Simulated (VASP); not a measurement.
# Li4H4Rh (P1) in VASP: single point with PBEsol

Aim: the single point of Li4H4Rh with PBEsol.

All numbers are computed with VASP 6.6.1; they aren't measurements. Logs are shortened: lines on timing, memory, paths and dates and some standing lists are left out, and cuts for length are marked.

**1. The cell of the first run**

The typed cell holds 9 atoms: a = 4.296 Å, b = 4.988 Å, c = 4.675 Å, α = 100.85°, β = 115.88°, γ = 62.39°.

**2. Single point, PBEsol**

File INCAR:

```
SYSTEM = Li4H4Rh
PREC     = Accurate       ! precision mode
ENCUT    = 750            ! plane-wave cutoff, eV
EDIFF    = 1E-6           ! SCF threshold, eV
ISMEAR   = -1             ! smearing method
SIGMA    = 0.1            ! smearing width, eV
LREAL    = .False.        ! projectors in reciprocal space
LASPH    = .True.         ! aspherical terms in the spheres
NELM     = 120            ! most SCF steps
ALGO     = Normal         ! electronic algorithm
ISIF     = 2              ! what is computed and relaxed
LWAVE    = .False.        ! write WAVECAR
LCHARG   = .False.        ! write CHGCAR
GGA      = PS             ! functional
NBANDS   = 26             ! bands
GGA_COMPAT= .False.
```

File KPOINTS:

```
Automatic mesh
0
Gamma
  5 4 4
  0.5 0.5 0
```

File POSCAR:

```
Li4H4Rh
1.0
    0.0910120000     -0.0180990000      4.2947080000
    3.1998180000     -3.1079030000      2.2314220000
    2.9573740000      2.9564720000     -2.0911750000
Li H Rh
4 4 1
Direct
    0.1759540000      0.1898160000      0.6074610000
    0.3983500000      0.4138640000      0.1874240000
    0.7493200000      0.8002800000      0.4044060000
    0.6067160000      0.5955790000      0.7963010000
    0.3063640000      0.7995450000      0.3761830000
    0.0413520000      0.6621170000      0.7600930000
    0.7255770000      0.2293390000      0.6460470000
    0.9631010000      0.3552890000      0.2623850000
    0.0235880000      0.0053900000      0.0029310000
```

Potentials or basis: VASP PAW PBE potentials, release 64 (Li_sv, H, Rh_pv).

Command:

```console
$ cat potpaw_PBE.64/Li_sv/POTCAR potpaw_PBE.64/H/POTCAR potpaw_PBE.64/Rh_pv/POTCAR > POTCAR
$ mpirun -np 1 vasp_std > vasp.out
```

OUTCAR:

```text
SYSTEM = Li4H4Rh
   PREC = Accurate
   ENCUT = 750
   EDIFF = 1E-6
   ISMEAR = -1
   LREAL = .False.
   LASPH = .True.
   NELM = 120
   ISIF = 2
   GGA = PS

 ion  position               nearest neighbor table
   1  0.176  0.190  0.607-   8 1.62   9 2.64   9 2.69
   2  0.398  0.414  0.187-   9 2.72   9 2.90   9 2.94
   3  0.749  0.800  0.404-   6 1.62   9 2.64   9 2.73
   4  0.607  0.596  0.796-   9 2.73   9 2.83
   5  0.306  0.800  0.376-   9 1.80
   6  0.041  0.662  0.760-   3 1.62   9 1.86
   7  0.726  0.229  0.646-   9 1.78
   8  0.963  0.355  0.262-   1 1.62   9 1.91
   9  0.024  0.005  0.003-   7 1.78   5 1.80   6 1.86   8 1.91   3 2.64   1 2.64   1 2.69   2 2.72
                             3 2.73   4 2.73   4 2.83   2 2.90   2 2.94

  LATTYP: Found a triclinic cell.
 ALAT       =     7.9493284855
 B/A-ratio  =     0.5403865717
 C/A-ratio  =     0.7608487130
 COS(alpha) =     0.0093523875
 COS(beta)  =     0.4072639832
 COS(gamma) =     0.8312022554

  Lattice vectors:

 A1 = (   3.2908300000,  -3.1260020000,   6.5261300000)
 A2 = (   0.0910120000,  -0.0180990000,   4.2947080000)
 A3 = (   0.1514320000,  -6.0462760000,   0.0278890000)

Analysis of symmetry for initial positions (statically):
=====================================================================
 Subroutine PRICEL returns:
 Original cell was already a primitive cell.

 Routine SETGRP: Setting up the symmetry group for a
 triclinic supercell.

 Subroutine GETGRP returns: Found  1 space group operations
 (whereof  1 operations were pure point group operations)
 out of a pool of  2 trial point group operations.

The static configuration has the point symmetry C_1 .

Analysis of symmetry for dynamics (positions and initial velocities):
=====================================================================
 Subroutine PRICEL returns:
 Original cell was already a primitive cell.

 Routine SETGRP: Setting up the symmetry group for a
 triclinic supercell.

 Subroutine GETGRP returns: Found  1 space group operations
 (whereof  1 operations were pure point group operations)
 out of a pool of  2 trial point group operations.

The dynamic configuration has the point symmetry C_1 .

 Subroutine INISYM returns: Found  1 space group operations
 (whereof  1 operations are pure point group operations),
 and found     1 'primitive' translations

----------------------------------------------------------------------------------------

                                     Primitive cell

  volume of cell :      79.8529

  direct lattice vectors                    reciprocal lattice vectors
     0.091012000 -0.018099000  4.294708000    -0.001226851  0.166437706  0.233572111
     3.199818000 -3.107903000  2.231422000     0.158533256 -0.161439151 -0.004039929
     2.957374000  2.956472000 -2.091175000     0.166645846  0.169551795 -0.002816968

  length of vectors
     4.295710368  4.987698912  4.675446561     0.286808205  0.226300052  0.237753201

  position of ions in fractional coordinates (direct lattice)
     0.175954000  0.189816000  0.607461000
     0.398350000  0.413864000  0.187424000
     0.749320000  0.800280000  0.404406000
     0.606716000  0.595579000  0.796301000
     0.306364000  0.799545000  0.376183000
     0.041352000  0.662117000  0.760093000
     0.725577000  0.229339000  0.646047000
     0.963101000  0.355289000  0.262385000
     0.023588000  0.005390000  0.002931000

  ion indices of the primitive-cell ions
   primitive index   ion index
                 1           1
                 2           2
                 3           3
                 4           4
                 5           5
                 6           6
                 7           7
                 8           8
                 9           9

----------------------------------------------------------------------------------------

 KPOINTS: Automatic mesh

Automatic generation of k-mesh.
 Grid dimensions read from file:
 generate k-points for:    5    4    4

 Generating k-lattice:

  Cartesian coordinates                     Fractional coordinates (reciprocal lattice)
    -0.000245370  0.033287541  0.046714422     0.200000000 -0.000000000  0.000000000
     0.039633314 -0.040359788 -0.001009982     0.000000000  0.250000000  0.000000000
     0.041661461  0.042387949 -0.000704242    -0.000000000  0.000000000  0.250000000

  Length of vectors
     0.057361641  0.056575013  0.059438300

  Shift w.r.t. Gamma in fractional coordinates (k-lattice)
     0.500000000  0.500000000  0.000000000

 Subroutine IBZKPT returns following result:
 ===========================================

 Found     40 irreducible k-points:

 Following reciprocal coordinates:
            Coordinates               Weight
  0.100000  0.125000 -0.000000      2.000000
  0.300000  0.125000  0.000000      2.000000
  0.500000  0.125000  0.000000      2.000000
 -0.300000  0.125000  0.000000      2.000000
 -0.100000  0.125000 -0.000000      2.000000
  0.100000  0.375000 -0.000000      2.000000
[... 16 lines left out ...]
  0.500000 -0.375000  0.250000      2.000000
 -0.300000 -0.375000  0.250000      2.000000
 [... further k-points ...]
   k-points           NKPTS =     40   k-points in BZ     NKDIM =     40   number of bands    NBANDS=     26
   number of dos      NEDOS =    301   number of ions     NIONS =      9
   total plane-waves  NPLWV =  80640
   dimension x,y,z NGX =    40 NGY =   48 NGZ =   42
   dimension x,y,z NGXF=    80 NGYF=   96 NGZF=   84
   ions per type =               4   4   1
   NGX,Y,Z   is equivalent  to a cutoff of  15.48, 16.00, 14.93 a.u.
   NGXF,Y,Z  is equivalent  to a cutoff of  30.96, 32.00, 29.87 a.u.
 SYSTEM =  Li4H4Rh
   PREC   = accura    normal or accurate (medium, high low for compatibility)
   ISTART =      0    job   : 0-new  1-cont  2-samecut
   ICHARG =      2    charge: 1-file 2-atom 10-const
   ISPIN  =      1    spin polarized calculation?
   LNONCOLLINEAR =      F non collinear calculations
   LSORBIT =      F    spin-orbit coupling
   LASPH  =      T    aspherical Exc in radial PAW
   ENCUT  =  750.0 eV  55.12 Ry    7.42 a.u.   9.59 11.14 10.44*2*pi/ulx,y,z
   NELM   =    120;   NELMIN=  2; NELMDL= -5     # of ELM steps
   EDIFF  = 0.1E-05   stopping-criterion for ELM
   LREAL  =      F    real-space projection
   EDIFFG = 0.1E-04   stopping-criterion for IOM
   NSW    =      0    number of steps for IOM
   IBRION =     -1    ionic relax: 0-MD 1-quasi-New 2-CG
   NFREE  =      0    steps in history (QN), initial steepest desc. (CG)
   ISIF   =      2    stress and relaxation
   ISYM   =      2    0-nonsym 1-usesym 2-fastsym
   POTIM  = 0.5000    time-step for ionic-motion
   TEBEG  =    0.0;   TEEND  =   0.0 temperature during run
   PSTRESS=    0.0 pullay stress
   NELECT =      31.0000    total number of electrons
   NUPDOWN=      -1.0000    fix difference up-down
   EMIN   =  10.00;   EMAX   =-10.00  energy-range for DOS
   EFERMI =   0.00;   METHOD = LEGACY
   ISMEAR =    -1;   SIGMA  =   0.10  broadening in eV -4-tet -1-fermi 0-gaus
   EFERMI_NEDOS =   21; number of points for ismear=-14 and -15
   IALGO  =     38    algorithm
   IMIX   =      4    mixing-type and parameters
     AMIX     =   0.40;   BMIX     =  1.00
     AMIX_MAG =   1.60;   BMIX_MAG =  1.00
  volume/ion in A,a.u.               =       8.87        59.87
  Fermi-wavevector in a.u.,A,eV,Ry     =   1.194259  2.256822 19.405374  1.426255
  Thomas-Fermi vector in A             =   2.330254
   LORBIT       =      0    0 simple, 1 ext, 2 COOP (PROOUT), +10 PAW based schemes
   GGA     = PS    functional components
   LHFCALC =     F    Hartree Fock is set to
   AEXX    =    0.0000 exact exchange contribution
   IVDW    =     0    specifies the selected vdW correction
   LEPSILON=     F    determine dielectric tensor
   LRPA    =     F    only Hartree local field effects (RPA)
 non-spin polarized calculation
  energy-cutoff  :      750.00
  volume of cell :       79.85
 maximum number of plane-waves:      3745
 NGX is ok and might be reduce to    40
   NGX = 19   NGY = 23   NGZ = 21

 number of electron      31.0000004 magnetization

 Free energy of the ion-electron system (eV)
  ---------------------------------------------------
  ext. energy  EPLUGINS =         0.00000000
  ---------------------------------------------------
  free energy    TOTEN  =       -32.24617126 eV

  energy without entropy =      -32.19453369  energy(sigma->0) =      -32.22035247

 E-fermi :   3.5544     XC(G=0):  -9.5310

 val. band max:        3.5297567289   @ k =   0.1000   0.3750   0.2500
 cond. band min:       3.5558996861   @ k =  -0.3000   0.3750   0.5000
 fundamental gap:      0.0261429572
 Fermi energy:         3.5543595943

 k-point     1 :       0.1000    0.1250   -0.0000
  band No.  band energies     occupation
      1     -42.7259      2.00000
      2     -42.6750      2.00000
      3     -42.2116      2.00000
      4     -42.0231      2.00000
      5     -41.9785      2.00000
      6     -41.7487      2.00000
[... 18 lines left out ...]
     25      11.7814      0.00000
     26      13.4433      0.00000

 k-point     2 :       0.3000    0.1250    0.0000
  band No.  band energies     occupation
      1     -42.7267      2.00000
      2     -42.6751      2.00000
      3     -42.2148      2.00000
      4     -42.0183      2.00000
      5     -41.9805      2.00000
      6     -41.7469      2.00000
[... 18 lines left out ...]
     25      13.8358      0.00000
[... 608 lines left out ...]
     25      12.9354      0.00000
     26      14.7002      0.00000

 k-point    24 :      -0.3000   -0.3750    0.2500
  band No.  band energies     occupation
      1     -42.7264      2.00000
      2     -42.6756      2.00000
      3     -42.2146      2.00000
      4     -42.0177      2.00000
      5     -41.9804      2.00000
      6     -41.7488      2.00000
[... 18 lines left out ...]
     25      12.6760      0.00000
     26      13.7059      0.00000

 [... further k-points ...]

------------------------ aborting loop because EDIFF is reached ----------------------------------------

  FORCE on cell =-STRESS in cart. coord.  units (eV):
  Direction    XX          YY          ZZ          XY          YZ          ZX
  --------------------------------------------------------------------------------------
  -------------------------------------------------------------------------------------
  Total       -2.8628739     -0.5275896     -1.3846520      1.3930932      0.0716356     -0.7419159
  in kB      -57.4410350    -10.5856193    -27.7818185     27.9511853      1.4373041    -14.8858872
  external PRESSURE =     -31.9361576 kB  Pullay stress =       0.0000000 kB

 VOLUME and BASIS-vectors are now :
 -----------------------------------------------------------------------------
  energy-cutoff  :      750.00
  volume of cell :       79.85
      direct lattice vectors                 reciprocal lattice vectors
     0.091012000 -0.018099000  4.294708000    -0.001226851  0.166437706  0.233572111
     3.199818000 -3.107903000  2.231422000     0.158533256 -0.161439151 -0.004039929
     2.957374000  2.956472000 -2.091175000     0.166645846  0.169551795 -0.002816968

 POSITION                                       TOTAL-FORCE (eV/Angst)
 -----------------------------------------------------------------------------------
      2.41988      1.20283     -0.09108         0.055270      0.808892      0.241914
      1.91483     -0.73935      2.24237        -0.324125      0.071891     -0.117877
      3.82493     -1.30514      4.15819        -0.049942     -0.958876      0.535577
      4.31592      0.49226      2.26945         0.666160      0.072895     -0.158949
      3.69880     -1.37828      2.31320        -0.319868     -0.763208     -0.108698
      4.37030      0.18865      0.06557         1.281623      0.692717      0.265617
      2.71048      1.18412      2.27690        -0.195672      0.880238     -0.065565
      2.00048     -0.34590      4.38034        -1.391830     -0.760906      0.144386
      0.02806     -0.00851      0.10720         0.278384     -0.043643     -0.736404
 -----------------------------------------------------------------------------------
    total drift:                               -0.000102      0.000352     -0.000743

  FREE ENERGIE OF THE ION-ELECTRON SYSTEM (eV)
  ---------------------------------------------------
  free  energy   TOTEN  =       -32.2461712624 eV

  energy  without entropy=      -32.1945336859  energy(sigma->0) =      -32.22035247
```

It took 4.4 min on 1 thread of Intel Xeon (Emerald Rapids), shared host; peak memory 0.33 GiB.

Results:

| Property | Result |
| --- | --- |
| Free energy | -32.2462 eV |
| Pressure | -3.2 GPa |
| Largest force | 1.593 eV/Å |
| Band gap on the k mesh | zero (an odd number of electrons rules out a gap without spin polarisation) |

Forces in eV/Å, atoms in the order of the input:
```
Li   0.055  0.809  0.242
Li  -0.324  0.072 -0.118
Li  -0.050 -0.959  0.536
Li   0.666  0.073 -0.159
H   -0.320 -0.763 -0.109
H    1.282  0.693  0.266
H   -0.196  0.880 -0.066
H   -1.392 -0.761  0.144
Rh   0.278 -0.044 -0.736
```

Caveat: the k points lie up to 0.37 Å⁻¹ apart, too coarse for converged energies and pressures of a metal; the PAW data sets were made with another functional, which shifts forces and pressure a little; an odd number of electrons without spin polarisation forces a metal; a magnetic or distorted state may lie lower.

The gap in the log of VASP goes by the Fermi energy; the results here count the filled bands.